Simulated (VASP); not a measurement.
Level of theory: PBEsol GGA, VASP's PBE PAW potentials (set 64) (plane waves; VASP).

The input files of a VASP run:

File KPOINTS:
```
kpoints
0
G
 8 8 8
```

POSCAR:
```
ZrO2
1.0
  0.0000000000   2.4534802673   2.4534802673
  2.4534802673   0.0000000000   2.4534802673
  2.4534802673   2.4534802673   0.0000000000
Zr O
1 2
Cartesian
  0.0000000000   0.0000000000   0.0000000000
  1.2267401336   1.2267401336   1.2267401336
  3.6802204009   3.6802204009   3.6802204009
```

**INCAR**
```
EDIFF = 1E-6
LMAXMIX = 4   ! l cut-off of mixed one-centre charges
NELM = 100   ! most electronic steps
PREC = Accurate
ALGO = Normal   ! blocked Davidson
LASPH = .True.   ! aspherical one-centre terms
SYSTEM = ZrO2
ENCUT = 620
ISIF = 3   ! ions, shape and volume
ISMEAR = 0   ! Gaussian
GGA = PS   ! PBEsol
LREAL = .False.   ! projection in real space or not
IBRION = 2   ! conjugate gradients
NSW = 40
PSTRESS = 450
EDIFFG = -0.02
LWAVE = .False.
SIGMA = 0.05
LCHARG = .False.
```

POTCAR, in this order: Zr_sv O (PBE.64 set). Program: vasp_std.

Energy and stress use the plane-wave basis of the starting cell.

Task: Estimate the energy per atom (σ→0), volume per atom, band gap (on the k-mesh).

Result: 
```yaml
energy per atom (σ→0): -9.805 eV/atom
band gap (on the k-mesh): 3.65 eV
volume_per_atom: 9.48 Å³/atom
```

OSZICAR:
```
...
DAV:   1    -0.294149692365E+02    0.10308E-01   -0.81860E-03  1088   0.100E+00    0.226E-01
DAV:   2    -0.294147667484E+02    0.20249E-03   -0.65490E-04  1160   0.242E-01    0.911E-02
DAV:   3    -0.294147223724E+02    0.44376E-04   -0.18058E-04  1432   0.124E-01    0.141E-02
DAV:   4    -0.294147257670E+02   -0.33946E-05   -0.10569E-05  1312   0.251E-02    0.135E-02
DAV:   5    -0.294147292984E+02   -0.35314E-05   -0.20252E-06   952   0.849E-03    0.601E-03
DAV:   6    -0.294147314810E+02   -0.21826E-05   -0.22632E-06  1064   0.884E-03    0.110E-03
DAV:   7    -0.294147314249E+02    0.56133E-07   -0.15024E-07   520   0.312E-03
   4 F= -.21426031E+02 E0= -.21426031E+02  d E =-.538892E-01
```

The compound is ZrO2 in the fluorite structure, the high-temperature cubic form, which is unstable at 0 K and ambient pressure, where the monoclinic form is the stable one. This run relaxes the cubic form under an external pressure of 45 GPa, so F and E0 in the last line of OSZICAR are enthalpies, which include the pressure–volume term; the energy per atom leaves it out. Symmetry was kept, so distortions that lower it aren't found.
